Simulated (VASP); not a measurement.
# YSi2Au2 (I4/mmm) in VASP: single point with PBEsol

Aim: the single point of YSi2Au2 with PBEsol.

Program: VASP 6.6.1. These are calculated values, not measurements. Logs are shortened: lines on timing, memory, paths and dates and some standing lists are left out, and cuts for length are marked.

**1. The cell of the first run**

Symmetry: I4/mmm, No. 139, tetragonal system. The conventional cell has a = 4.401 Å, b = 4.401 Å, c = 10.317 Å, α = 90.00°, β = 90.00°, γ = 90.00°. Within 3.4 Å of Au (site symmetry -4m2) lie 4 Si at 2.55 Å and 4 Au at 3.11 Å and 4 Y at 3.39 Å. Within 4.5 Å of Y (site symmetry 4/mmm) lie 10 Si at 3.37 to 3.87 Å and 8 Au at 3.39 Å and 4 Y at 4.40 Å. Within 3.4 Å of Si (site symmetry 4mm) lie 4 Au at 2.55 Å and 1 Si at 2.58 Å and 4 Y at 3.37 Å.

**2. Single point, PBEsol**

The input, POSCAR:

```
YSi2Au2
1.0
    0.0000000000      4.4007670000      0.0000000000
    4.4007670000      0.0000000000      0.0000000000
    2.2003840000      2.2003840000     -5.1583520000
Au Y Si
2 1 2
Direct
    0.7500000000      0.2500000000      0.5000000000
    0.2500000000      0.7500000000      0.5000000000
    0.0000000000      0.0000000000      0.0000000000
    0.3750000000      0.3750000000      0.2500000000
    0.6250000000      0.6250000000      0.7500000000
```

The input, INCAR.step1:

```
SYSTEM = YSi2Au2
ALGO     = Normal         ! electronic algorithm
EDIFF    = 1E-7           ! SCF threshold, eV
ENCUT    = 520            ! plane-wave cutoff, eV
GGA      = PS             ! functional
ISIF     = 2              ! what is computed and relaxed
ISMEAR   = -1             ! smearing method
LASPH    = .TRUE.         ! aspherical terms in the spheres
LCHARG   = .TRUE.         ! write CHGCAR
LMAXMIX  = 4              ! l up to which the mixer works
LREAL    = .FALSE.        ! projectors in reciprocal space
LWAVE    = .FALSE.        ! write WAVECAR
NBANDS   = 28             ! bands
NELM     = 80             ! most SCF steps
PREC     = Accurate       ! precision mode
SIGMA    = 0.1            ! smearing width, eV
```

The input, KPOINTS.step1:

```
k-points
0
G
  8 8 8
  0 0 0
```

The input, INCAR.step2:

```
SYSTEM = YSi2Au2
ALGO     = Normal         ! electronic algorithm
EDIFF    = 1E-7           ! SCF threshold, eV
ENCUT    = 520            ! plane-wave cutoff, eV
GGA      = PS             ! functional
ICHARG   = 11             ! starting density
ISIF     = 2              ! what is computed and relaxed
ISMEAR   = -5             ! smearing method
LASPH    = .TRUE.         ! aspherical terms in the spheres
LCHARG   = .FALSE.        ! write CHGCAR
LMAXMIX  = 4              ! l up to which the mixer works
LORBIT   = 11             ! projections on sites
LREAL    = .FALSE.        ! projectors in reciprocal space
LWAVE    = .FALSE.        ! write WAVECAR
NBANDS   = 28             ! bands
NEDOS    = 2001           ! points of the DOS
NELM     = 80             ! most SCF steps
PREC     = Accurate       ! precision mode
SIGMA    = 0.1            ! smearing width, eV
```

The input, KPOINTS.step2:

```
k-points
0
G
  12 12 12
  0 0 0
```

Potentials or basis: VASP PAW PBE potentials, release 64 (Au, Y_sv, Si).

Started as:

```bash
> cat potpaw_PBE.64/Au/POTCAR potpaw_PBE.64/Y_sv/POTCAR potpaw_PBE.64/Si/POTCAR > POTCAR
> cp INCAR.step1 INCAR
> cp KPOINTS.step1 KPOINTS
> mpirun -np 1 vasp_std > vasp.out
> cp INCAR.step2 INCAR
> cp KPOINTS.step2 KPOINTS
> mpirun -np 1 vasp_std > vasp.out
```

OUTCAR:

```text
SYSTEM = YSi2Au2
   EDIFF = 1E-7
   ENCUT = 520
   GGA = PS
   ICHARG = 11
   ISIF = 2
   ISMEAR = -5
   LASPH = .TRUE.
   LORBIT = 11
   LREAL = .FALSE.
   NELM = 80
   PREC = Accurate

 ion  position               nearest neighbor table
   1  0.750  0.250  0.500-   4 2.55   5 2.55   5 2.55   4 2.55   2 3.11   2 3.11   2 3.11   2 3.11
                             3 3.39   3 3.39   3 3.39   3 3.39
   2  0.250  0.750  0.500-   4 2.55   5 2.55   5 2.55   4 2.55   1 3.11   1 3.11   1 3.11   1 3.11
                             3 3.39   3 3.39   3 3.39   3 3.39
   3  0.000  0.000  0.000-   5 3.37   4 3.37   5 3.37   4 3.37   4 3.37   5 3.37   5 3.37   4 3.37
                             1 3.39   2 3.39   2 3.39   1 3.39   2 3.39   1 3.39   2 3.39   1 3.39
   4  0.375  0.375  0.250-   2 2.55   1 2.55   1 2.55   2 2.55   5 2.58   3 3.37   3 3.37   3 3.37
                             3 3.37
   5  0.625  0.625  0.750-   2 2.55   1 2.55   1 2.55   2 2.55   4 2.58   3 3.37   3 3.37   3 3.37
                             3 3.37

  LATTYP: Found a body centered tetragonal cell.
 ALAT       =     4.4007670000
 C/A-ratio  =     2.3442968010

  Lattice vectors:

 A1 = (  -2.2003840000,   2.2003830000,   5.1583520000)
 A2 = (   2.2003830000,  -2.2003840000,   5.1583520000)
 A3 = (   2.2003840000,   2.2003840000,  -5.1583520000)

Analysis of symmetry for initial positions (statically):
=====================================================================
 Subroutine PRICEL returns:
 Original cell was already a primitive cell.

 Routine SETGRP: Setting up the symmetry group for a
 body centered tetragonal supercell.

 Subroutine GETGRP returns: Found 16 space group operations
 (whereof 16 operations were pure point group operations)
 out of a pool of 16 trial point group operations.

The static configuration has the point symmetry D_4h.

Analysis of symmetry for dynamics (positions and initial velocities):
=====================================================================
 Subroutine PRICEL returns:
 Original cell was already a primitive cell.

 Routine SETGRP: Setting up the symmetry group for a
 body centered tetragonal supercell.

 Subroutine GETGRP returns: Found 16 space group operations
 (whereof 16 operations were pure point group operations)
 out of a pool of 16 trial point group operations.

The dynamic configuration has the point symmetry D_4h.

 Subroutine INISYM returns: Found 16 space group operations
 (whereof 16 operations are pure point group operations),
 and found     1 'primitive' translations

----------------------------------------------------------------------------------------

                                     Primitive cell

  volume of cell :      99.9005

  direct lattice vectors                    reciprocal lattice vectors
     0.000000000  4.400767000  0.000000000     0.000000000  0.227233116  0.096930204
     4.400767000  0.000000000  0.000000000     0.227233116  0.000000000  0.096930204
     2.200384000  2.200384000 -5.158352000     0.000000000  0.000000000 -0.193860365

  length of vectors
     4.400767000  4.400767000  6.024282103     0.247043222  0.247043222  0.193860365

  position of ions in fractional coordinates (direct lattice)
     0.750000000  0.250000000  0.500000000
     0.250000000  0.750000000  0.500000000
     0.000000000  0.000000000  0.000000000
     0.375000000  0.375000000  0.250000000
     0.625000000  0.625000000  0.750000000

  ion indices of the primitive-cell ions
   primitive index   ion index
                 1           1
                 2           2
                 3           3
                 4           4
                 5           5

----------------------------------------------------------------------------------------

 KPOINTS: k-points

Automatic generation of k-mesh.
 Grid dimensions read from file:
 generate k-points for:   12   12   12

 Generating k-lattice:

  Cartesian coordinates                     Fractional coordinates (reciprocal lattice)
     0.000000000  0.018936093  0.008077517     0.083333333  0.000000000  0.000000000
     0.018936093  0.000000000  0.008077517     0.000000000  0.083333333  0.000000000
     0.000000000  0.000000000 -0.016155030     0.000000000  0.000000000  0.083333333

  Length of vectors
     0.020586935  0.020586935  0.016155030

  Shift w.r.t. Gamma in fractional coordinates (k-lattice)
     0.000000000  0.000000000  0.000000000

 TETIRR: Found   4878 inequivalent tetrahedra from    10368

 Subroutine IBZKPT returns following result:
 ===========================================

 Found    163 irreducible k-points:

 Following reciprocal coordinates:
            Coordinates               Weight
  0.000000  0.000000  0.000000      1.000000
  0.083333  0.000000  0.000000      8.000000
  0.166667  0.000000 -0.000000      8.000000
  0.250000  0.000000 -0.000000      8.000000
  0.333333  0.000000  0.000000      8.000000
  0.416667  0.000000 -0.000000      8.000000
[... 16 lines left out ...]
  0.500000  0.166667 -0.000000     16.000000
 -0.416667  0.166667  0.000000     16.000000
 [... further k-points ...]
   k-points           NKPTS =    163   k-points in BZ     NKDIM =    163   number of bands    NBANDS=     28
   number of dos      NEDOS =   2001   number of ions     NIONS =      5
   total plane-waves  NPLWV =  62208
   dimension x,y,z NGX =    36 NGY =   36 NGZ =   48
   dimension x,y,z NGXF=    72 NGYF=   72 NGZF=   96
   ions per type =               2   1   2
   NGX,Y,Z   is equivalent  to a cutoff of  13.60, 13.60, 13.25 a.u.
   NGXF,Y,Z  is equivalent  to a cutoff of  27.20, 27.20, 26.49 a.u.
 SYSTEM =  YSi2Au2
   PREC   = accura    normal or accurate (medium, high low for compatibility)
   ISTART =      0    job   : 0-new  1-cont  2-samecut
   ICHARG =     11    charge: 1-file 2-atom 10-const
   ISPIN  =      1    spin polarized calculation?
   LNONCOLLINEAR =      F non collinear calculations
   LSORBIT =      F    spin-orbit coupling
   LASPH  =      T    aspherical Exc in radial PAW
   ENCUT  =  520.0 eV  38.22 Ry    6.18 a.u.   8.18  8.18 11.20*2*pi/ulx,y,z
   NELM   =     80;   NELMIN=  2; NELMDL=  0     # of ELM steps
   EDIFF  = 0.1E-06   stopping-criterion for ELM
   LREAL  =      F    real-space projection
   EDIFFG = 0.1E-05   stopping-criterion for IOM
   NSW    =      0    number of steps for IOM
   IBRION =     -1    ionic relax: 0-MD 1-quasi-New 2-CG
   NFREE  =      0    steps in history (QN), initial steepest desc. (CG)
   ISIF   =      2    stress and relaxation
   ISYM   =      2    0-nonsym 1-usesym 2-fastsym
   POTIM  = 0.5000    time-step for ionic-motion
   TEBEG  =    0.0;   TEEND  =   0.0 temperature during run
   PSTRESS=    0.0 pullay stress
   NELECT =      41.0000    total number of electrons
   NUPDOWN=      -1.0000    fix difference up-down
   EMIN   =  10.00;   EMAX   =-10.00  energy-range for DOS
   EFERMI =   0.00;   METHOD = LEGACY
   ISMEAR =    -5;   SIGMA  =   0.10  broadening in eV -4-tet -1-fermi 0-gaus
   EFERMI_NEDOS =   21; number of points for ismear=-14 and -15
   IALGO  =     38    algorithm
   IMIX   =      4    mixing-type and parameters
     AMIX     =   0.40;   BMIX     =  1.00
     AMIX_MAG =   1.60;   BMIX_MAG =  1.00
  volume/ion in A,a.u.               =      19.98       134.83
  Fermi-wavevector in a.u.,A,eV,Ry     =   1.216597  2.299036 20.138108  1.480109
  Thomas-Fermi vector in A             =   2.351946
   LORBIT       =     11    0 simple, 1 ext, 2 COOP (PROOUT), +10 PAW based schemes
   GGA     = PS    functional components
   LHFCALC =     F    Hartree Fock is set to
   AEXX    =    0.0000 exact exchange contribution
   IVDW    =     0    specifies the selected vdW correction
   LEPSILON=     F    determine dielectric tensor
   LRPA    =     F    only Hartree local field effects (RPA)
 non-spin polarized calculation
 Fermi weights with tetrahedron method with Bloechl corrections
  energy-cutoff  :      520.00
  volume of cell :       99.90
 maximum number of plane-waves:      2712
 NGX is ok and might be reduce to    36

 number of electron      41.0000000 magnetization

 Free energy of the ion-electron system (eV)
  ---------------------------------------------------
  ext. energy  EPLUGINS =         0.00000000
  ---------------------------------------------------
  free energy    TOTEN  =       -28.92814423 eV

  energy without entropy =      -28.92814423  energy(sigma->0) =      -28.92814423

 E-fermi :   7.3438     XC(G=0): -11.0281

 val. band max:        7.4666346080   @ k =  -0.0833  -0.4167   0.0833
 cond. band min:       7.3373986118   @ k =   0.1667   0.0833  -0.0000
 fundamental gap:     -0.1292359962
 Fermi energy:         7.3438338677

 k-point     1 :       0.0000    0.0000    0.0000
  band No.  band energies     occupation
      1     -36.1205      2.00000
      2     -16.1061      2.00000
      3     -16.0577      2.00000
      4     -16.0577      2.00000
      5      -3.9635      2.00000
      6      -1.4255      2.00000
[... 20 lines left out ...]
     27      11.0183      0.00000
     28      11.1401      0.00000

 k-point     2 :       0.0833    0.0000    0.0000
  band No.  band energies     occupation
      1     -36.1204      2.00000
      2     -16.1060      2.00000
      3     -16.0606      2.00000
      4     -16.0574      2.00000
      5      -3.9005      2.00000
      6      -1.4188      2.00000
[... 674 lines left out ...]
 k-point    24 :      -0.4167    0.1667    0.0000
  band No.  band energies     occupation
      1     -36.1189      2.00000
      2     -16.1033      2.00000
      3     -16.0951      2.00000
      4     -16.0635      2.00000
      5      -2.6659      2.00000
      6      -1.3680      2.00000
[... 20 lines left out ...]
     27      11.1784      0.00000
     28      11.6038      0.00000

 [... further k-points ...]

------------------------ aborting loop because EDIFF is reached ----------------------------------------

  FORCE on cell =-STRESS in cart. coord.  units (eV):
  Direction    XX          YY          ZZ          XY          YZ          ZX
  --------------------------------------------------------------------------------------
  -------------------------------------------------------------------------------------
  Total       -5.0336752     -5.0336752     -7.2174513     -0.0000000      0.0000007      0.0000007
  in kB      -80.7287154    -80.7287154   -115.7515252     -0.0000000      0.0000112      0.0000112
  external PRESSURE =     -92.4029854 kB  Pullay stress =       0.0000000 kB

 VOLUME and BASIS-vectors are now :
 -----------------------------------------------------------------------------
  energy-cutoff  :      520.00
  volume of cell :       99.90
      direct lattice vectors                 reciprocal lattice vectors
     0.000000000  4.400767000  0.000000000     0.000000000  0.227233116  0.096930204
     4.400767000  0.000000000  0.000000000     0.227233116  0.000000000  0.096930204
     2.200384000  2.200384000 -5.158352000     0.000000000  0.000000000 -0.193860365

 POSITION                                       TOTAL-FORCE (eV/Angst)
 -----------------------------------------------------------------------------------
      2.20038      4.40077     -2.57918        -0.000000      0.000000      0.000000
      4.40077      2.20038     -2.57918         0.000000     -0.000000      0.000000
      0.00000      0.00000      0.00000        -0.000000      0.000000      0.000000
      2.20038      2.20038     -1.28959        -0.000000     -0.000000      1.194595
      4.40077      4.40077     -3.86876         0.000000      0.000000     -1.194595
 -----------------------------------------------------------------------------------
    total drift:                               -0.000000      0.000000      0.000000

  FREE ENERGIE OF THE ION-ELECTRON SYSTEM (eV)
  ---------------------------------------------------
  free  energy   TOTEN  =       -28.9281442259 eV

  energy  without entropy=      -28.9281442259  energy(sigma->0) =      -28.92814423

 total charge

# of ion       s       p       d       f       tot
--------------------------------------------------
    1        0.640   0.498   8.648   0.000   9.786
    2        0.640   0.498   8.648   0.000   9.786
    3        2.128   6.180   0.854   0.023   9.186
    4        0.747   0.805   0.000   0.000   1.552
    5        0.747   0.805   0.000   0.000   1.552
--------------------------------------------------
tot          4.903   8.785  18.151   0.023  31.862
```

Wall time 5.4 min (1 thread of Intel Xeon Platinum 8259CL at 2.50GHz (Skylake/Cascade Lake), shared host); peak memory 0.59 GiB.

Results:

| Quantity | Value |
| --- | --- |
| Valence electrons inside the program's atomic spheres | Au 9.79; Y 9.19; Si 1.55 |

Caveat: the PAW data sets were made with another functional, which shifts forces and pressure a little; spin-orbit coupling is left out, which moves the levels of the heavy elements.
